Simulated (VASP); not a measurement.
# Mg2SO (P-4m2) in VASP: single point with HSE06

Aim: the single point of Mg2SO with HSE06.

Everything below comes from runs of VASP 6.6.1. Logs are shortened: lines on timing, memory, paths and dates and some standing lists are left out, and cuts for length are marked.

**1. The cell of the first run**

The structure is tetragonal, space group P-4m2 (No. 115). Conventional cell: a = 3.887 Å, b = 3.887 Å, c = 4.158 Å, α = 90.00°, β = 90.00°, γ = 90.00°. O (site symmetry -4m2) has 4 Mg at 2.05 Å within 2.7 Å. Within 2.7 Å of Mg (site symmetry 2mm) lie 2 O at 2.05 Å and 2 S at 2.41 Å. S (site symmetry -4m2) has 4 Mg at 2.41 Å within 3.2 Å.

**2. Single point, HSE06 (epitaxial xy strain +5.8%)**

Input file POSCAR:

```
Mg2SO
1.0
    3.8865374906      0.0000000000      0.0000000000
    0.0000000000      3.8865374906      0.0000000000
    0.0000000000      0.0000000000      4.1578326860
O Mg S
1 2 1
Direct
    0.0000000000      0.0000000000      0.0000000000
    0.0000000000      0.5000000000      0.8443524726
    0.5000000000      0.0000000000      0.1556475274
    0.5000000000      0.5000000000      0.5000000000
```

Input file INCAR.step1:

```
ALGO     = Normal         # electronic algorithm
EDIFF    = 1E-5           # SCF threshold, eV
ENCUT    = 520            # plane-wave cutoff, eV
GGA      = PE             # functional
ISIF     = 2              # what is computed and relaxed
ISMEAR   = 0              # smearing method
LASPH    = True           # aspherical terms in the spheres
LCHARG   = False          # write CHGCAR
LREAL    = False          # projectors in reciprocal space
LWAVE    = True           # write WAVECAR
NBANDS   = 16             # bands
NELM     = 100            # most SCF steps
PREC     = Accurate       # precision mode
SIGMA    = 0.01           # smearing width, eV
```

Input file INCAR.step2:

```
ALGO     = Normal         # electronic algorithm
EDIFF    = 1E-6           # SCF threshold, eV
ENCUT    = 520            # plane-wave cutoff, eV
GGA      = PE             # functional
HFSCREEN = 0.2079         # screening, 1/A
ISIF     = 2              # what is computed and relaxed
ISMEAR   = 0              # smearing method
ISTART   = 1            
LASPH    = True           # aspherical terms in the spheres
LCHARG   = False          # write CHGCAR
LHFCALC  = True           # exact exchange
LREAL    = False          # projectors in reciprocal space
LWAVE    = False          # write WAVECAR
NBANDS   = 16             # bands
NELM     = 100            # most SCF steps
PREC     = Accurate       # precision mode
PRECFOCK = Normal       
SIGMA    = 0.01           # smearing width, eV
```

Input file KPOINTS:

```
k-points
0
Gamma
  6 6 4
```

Potentials or basis: VASP PAW PBE potentials, release 64 (O, Mg, S).

The run is started by

```console
$ cat potpaw_PBE.64/O/POTCAR potpaw_PBE.64/Mg/POTCAR potpaw_PBE.64/S/POTCAR > POTCAR
$ cp INCAR.step1 INCAR
$ mpirun -np 1 vasp_std > vasp.out
$ cp INCAR.step2 INCAR
$ mpirun -np 1 vasp_std > vasp.out
```

OUTCAR:

```text
EDIFF = 1E-6
   ENCUT = 520
   GGA = PE
   HFSCREEN = 0.2079
   ISIF = 2
   ISMEAR = 0
   ISTART = 1
   LASPH = True
   LHFCALC = True
   LREAL = False
   NELM = 100
   PREC = Accurate
   PRECFOCK = Normal

 ion  position               nearest neighbor table
   1  0.000  0.000  0.000-   2 2.05   3 2.05   2 2.05   3 2.05
   2  0.000  0.500  0.844-   1 2.05   1 2.05   4 2.41   4 2.41   3 3.04   3 3.04   3 3.04   3 3.04

   3  0.500  0.000  0.156-   1 2.05   1 2.05   4 2.41   4 2.41   2 3.04   2 3.04   2 3.04   2 3.04

   4  0.500  0.500  0.500-   2 2.41   3 2.41   3 2.41   2 2.41

  LATTYP: Found a simple tetragonal cell.
 ALAT       =     3.8865374906
 C/A-ratio  =     1.0698038282

  Lattice vectors:

 A1 = (   3.8865374906,   0.0000000000,   0.0000000000)
 A2 = (   0.0000000000,   3.8865374906,   0.0000000000)
 A3 = (   0.0000000000,   0.0000000000,   4.1578326860)

Analysis of symmetry for initial positions (statically):
=====================================================================
 Subroutine PRICEL returns:
 Original cell was already a primitive cell.

 Routine SETGRP: Setting up the symmetry group for a
 simple tetragonal supercell.

 Subroutine GETGRP returns: Found  8 space group operations
 (whereof  8 operations were pure point group operations)
 out of a pool of 16 trial point group operations.

The static configuration has the point symmetry D_2d.

Analysis of symmetry for dynamics (positions and initial velocities):
=====================================================================
 Subroutine PRICEL returns:
 Original cell was already a primitive cell.

 Routine SETGRP: Setting up the symmetry group for a
 simple tetragonal supercell.

 Subroutine GETGRP returns: Found  8 space group operations
 (whereof  8 operations were pure point group operations)
 out of a pool of 16 trial point group operations.

The dynamic configuration has the point symmetry D_2d.

 Subroutine INISYM returns: Found  8 space group operations
 (whereof  8 operations are pure point group operations),
 and found     1 'primitive' translations

----------------------------------------------------------------------------------------

                                     Primitive cell

  volume of cell :      62.8048

  direct lattice vectors                    reciprocal lattice vectors
     3.886537491  0.000000000  0.000000000     0.257298431  0.000000000  0.000000000
     0.000000000  3.886537491  0.000000000     0.000000000  0.257298431  0.000000000
     0.000000000  0.000000000  4.157832686     0.000000000  0.000000000  0.240509918

  length of vectors
     3.886537491  3.886537491  4.157832686     0.257298431  0.257298431  0.240509918

  position of ions in fractional coordinates (direct lattice)
     0.000000000  0.000000000  0.000000000
     0.000000000  0.500000000  0.844352473
     0.500000000  0.000000000  0.155647527
     0.500000000  0.500000000  0.500000000

  ion indices of the primitive-cell ions
   primitive index   ion index
                 1           1
                 2           2
                 3           3
                 4           4

----------------------------------------------------------------------------------------

 KPOINTS: k-points

Automatic generation of k-mesh.
 Grid dimensions read from file:
 generate k-points for:    6    6    4

 Generating k-lattice:

  Cartesian coordinates                     Fractional coordinates (reciprocal lattice)
     0.042883072  0.000000000  0.000000000     0.166666667  0.000000000  0.000000000
     0.000000000  0.042883072  0.000000000     0.000000000  0.166666667  0.000000000
     0.000000000  0.000000000  0.060127480     0.000000000  0.000000000  0.250000000

  Length of vectors
     0.042883072  0.042883072  0.060127480

  Shift w.r.t. Gamma in fractional coordinates (k-lattice)
     0.000000000  0.000000000  0.000000000

 Subroutine IBZKPT returns following result:
 ===========================================

 Found     30 irreducible k-points:

 Following reciprocal coordinates:
            Coordinates               Weight
  0.000000  0.000000  0.000000      1.000000
  0.166667  0.000000  0.000000      4.000000
  0.333333  0.000000  0.000000      4.000000
  0.500000  0.000000  0.000000      2.000000
  0.166667  0.166667  0.000000      4.000000
  0.333333  0.166667  0.000000      8.000000
[... 16 lines left out ...]
  0.333333  0.000000  0.500000      4.000000
  0.500000  0.000000  0.500000      2.000000
 [... further k-points ...]
   k-points           NKPTS =     30   k-points in BZ     NKDIM =    144   number of bands    NBANDS=     16
   number of dos      NEDOS =    301   number of ions     NIONS =      4
   total plane-waves  NPLWV =  28800
   dimension x,y,z NGX =    30 NGY =   30 NGZ =   32
   dimension x,y,z NGXF=    60 NGYF=   60 NGZF=   64
   ions per type =               1   2   1
   NGX,Y,Z   is equivalent  to a cutoff of  12.83, 12.83, 12.79 a.u.
   NGXF,Y,Z  is equivalent  to a cutoff of  25.66, 25.66, 25.59 a.u.
 SYSTEM =  unknown system
   PREC   = accura    normal or accurate (medium, high low for compatibility)
   ISTART =      1    job   : 0-new  1-cont  2-samecut
   ICHARG =      0    charge: 1-file 2-atom 10-const
   ISPIN  =      1    spin polarized calculation?
   LNONCOLLINEAR =      F non collinear calculations
   LSORBIT =      F    spin-orbit coupling
   LASPH  =      T    aspherical Exc in radial PAW
   ENCUT  =  520.0 eV  38.22 Ry    6.18 a.u.   7.23  7.23  7.73*2*pi/ulx,y,z
   NELM   =    100;   NELMIN=  2; NELMDL=  0     # of ELM steps
   EDIFF  = 0.1E-05   stopping-criterion for ELM
   LREAL  =      F    real-space projection
   EDIFFG = 0.1E-04   stopping-criterion for IOM
   NSW    =      0    number of steps for IOM
   IBRION =     -1    ionic relax: 0-MD 1-quasi-New 2-CG
   NFREE  =      0    steps in history (QN), initial steepest desc. (CG)
   ISIF   =      2    stress and relaxation
   ISYM   =      3    0-nonsym 1-usesym 2-fastsym
   POTIM  = 0.5000    time-step for ionic-motion
   TEBEG  =    0.0;   TEEND  =   0.0 temperature during run
   PSTRESS=    0.0 pullay stress
   NELECT =      16.0000    total number of electrons
   NUPDOWN=      -1.0000    fix difference up-down
   EMIN   =  10.00;   EMAX   =-10.00  energy-range for DOS
   EFERMI =   0.00;   METHOD = LEGACY
   ISMEAR =     0;   SIGMA  =   0.01  broadening in eV -4-tet -1-fermi 0-gaus
   EFERMI_NEDOS =   21; number of points for ismear=-14 and -15
   IALGO  =     38    algorithm
   IMIX   =      1    mixing-type and parameters
     AMIX     =   0.40;   BMIX     =  1.00
     AMIX_MAG =   1.60;   BMIX_MAG =  1.00
  volume/ion in A,a.u.               =      15.70       105.96
  Fermi-wavevector in a.u.,A,eV,Ry     =   1.037809  1.961174 14.654109  1.077047
  Thomas-Fermi vector in A             =   2.172264
   LORBIT       =      0    0 simple, 1 ext, 2 COOP (PROOUT), +10 PAW based schemes
   GGA     = PE    functional components
   LHFCALC =     T    Hartree Fock is set to
   PRECFOCK=normal    Normal, Fast or Accurate (Low or Medium for compatibility)
   ENCUT4O =  -1.0   cutoff for four orbital integrals eV
   NKREDX  =     1    reduce k-point grid by
   NKREDY  =     1    reduce k-point grid by
   NKREDZ  =     1    reduce k-point grid by
   AEXX    =    0.2500 exact exchange contribution
   HFSCREEN=    0.2079 screening length (either q_TF or 0.3 A-1)
   HFSCREENC=   0.2079 screening length for correlation (either q_TF or 0.3 A-1)
   ENCUTFOCK=  -1.0 apply spherical cutoff to Coloumb kernel
   IVDW    =     0    specifies the selected vdW correction
   LEPSILON=     F    determine dielectric tensor
   LRPA    =     F    only Hartree local field effects (RPA)
 non-spin polarized calculation
 Gauss-broadening in eV      SIGMA  =   0.01
  energy-cutoff  :      520.00
  volume of cell :       62.80
 maximum number of plane-waves:      1712
 NGX is ok and might be reduce to    30
  NGX = 24; NGY = 24; NGZ = 24

 number of electron      16.0000004 magnetization

 Free energy of the ion-electron system (eV)
  ---------------------------------------------------
  ext. energy  EPLUGINS =         0.00000000
  ---------------------------------------------------
  free energy    TOTEN  =       -23.15453052 eV

  energy without entropy =      -23.15453052  energy(sigma->0) =      -23.15453052

 E-fermi :   1.2152     XC(G=0):  -7.7732

 val. band max:        1.1108651944   @ k =   0.0000   0.0000   0.0000
 cond. band min:       4.9041014463   @ k =   0.0000   0.0000   0.0000
 fundamental gap:      3.7932362519
 Fermi energy:         1.2151938031

 k-point     1 :       0.0000    0.0000    0.0000
  band No.  band energies     occupation
      1     -16.5534      2.00000
      2     -11.0493      2.00000
      3      -1.4500      2.00000
      4      -1.4500      2.00000
      5      -1.2773      2.00000
      6       1.1052      2.00000
[... 8 lines left out ...]
     15      14.7893      0.00000
     16      14.7893      0.00000

 k-point     2 :       0.1667    0.0000    0.0000
  band No.  band energies     occupation
      1     -16.5208      2.00000
      2     -11.0122      2.00000
      3      -1.6391      2.00000
      4      -1.3547      2.00000
      5      -1.1187      2.00000
      6       0.3466      2.00000
[... 8 lines left out ...]
     15      13.5177      0.00000
     16      14.5090      0.00000

 k-point     3 :       0.3333    0.0000    0.0000
  band No.  band energies     occupation
      1     -16.4542      2.00000
      2     -10.9367      2.00000
      3      -1.8850      2.00000
      4      -1.1337      2.00000
      5      -0.8788      2.00000
      6      -0.6805      2.00000
[... 8 lines left out ...]
     15      13.3190      0.00000
     16      13.9458      0.00000
[... 362 lines left out ...]
 k-point    23 :       0.3333    0.0000    0.5000
  band No.  band energies     occupation
      1     -16.4169      2.00000
      2     -10.6943      2.00000
      3      -3.2289      2.00000
      4      -1.9591      2.00000
      5      -0.9727      2.00000
      6       0.0503      2.00000
[... 8 lines left out ...]
     15      14.0533      0.00000
     16      15.5684      0.00000

 k-point    24 :       0.5000    0.0000    0.5000
  band No.  band energies     occupation
      1     -16.3910      2.00000
      2     -10.6072      2.00000
      3      -3.4460      2.00000
      4      -2.3514      2.00000
      5      -0.9387      2.00000
      6       0.3736      2.00000
[... 8 lines left out ...]
     15      14.7088      0.00000
     16      16.3191      0.00000

 [... further k-points ...]

------------------------ aborting loop because EDIFF is reached ----------------------------------------

  FORCE on cell =-STRESS in cart. coord.  units (eV):
  Direction    XX          YY          ZZ          XY          YZ          ZX
  --------------------------------------------------------------------------------------
  -------------------------------------------------------------------------------------
  Total       -0.3447856     -0.3447856     -0.0446057      0.0000000      0.0000000      0.0000000
  in kB       -8.7956297     -8.7956297     -1.1379115      0.0000000      0.0000000      0.0000000
  external PRESSURE =      -6.2430570 kB  Pullay stress =       0.0000000 kB

 VOLUME and BASIS-vectors are now :
 -----------------------------------------------------------------------------
  energy-cutoff  :      520.00
  volume of cell :       62.80
      direct lattice vectors                 reciprocal lattice vectors
     3.886537491  0.000000000  0.000000000     0.257298431  0.000000000  0.000000000
     0.000000000  3.886537491  0.000000000     0.000000000  0.257298431  0.000000000
     0.000000000  0.000000000  4.157832686     0.000000000  0.000000000  0.240509918

 POSITION                                       TOTAL-FORCE (eV/Angst)
 -----------------------------------------------------------------------------------
      0.00000      0.00000      0.00000        -0.000000     -0.000000      0.000000
      0.00000      1.94327      3.51068         0.000000     -0.000000     -0.006595
      1.94327      0.00000      0.64716         0.000000     -0.000000      0.006595
      1.94327      1.94327      2.07892         0.000000      0.000000      0.000000
 -----------------------------------------------------------------------------------
    total drift:                               -0.000000     -0.000000      0.000000

  FREE ENERGIE OF THE ION-ELECTRON SYSTEM (eV)
  ---------------------------------------------------
  free  energy   TOTEN  =       -23.1545305161 eV

  energy  without entropy=      -23.1545305161  energy(sigma->0) =      -23.15453052
```

Wall time 60 min (1 thread of Oxide Virtual Turin-like, shared host); peak memory 0.29 GiB.

What came out:

```
Free energy            : -23.1545 eV
Pressure               : -0.6 GPa
Largest force          : 0.007 eV/Å
Band gap on the k mesh : 3.79 eV
```

Forces on the atoms (eV/Å):
```
O    0.000  0.000  0.000
Mg   0.000  0.000 -0.007
Mg   0.000  0.000  0.007
S    0.000  0.000  0.000
```

Caveat: the cell differs from its parent crystal (epitaxial xy strain +5.8%); the PAW data sets were made with another functional, which shifts forces and pressure a little.
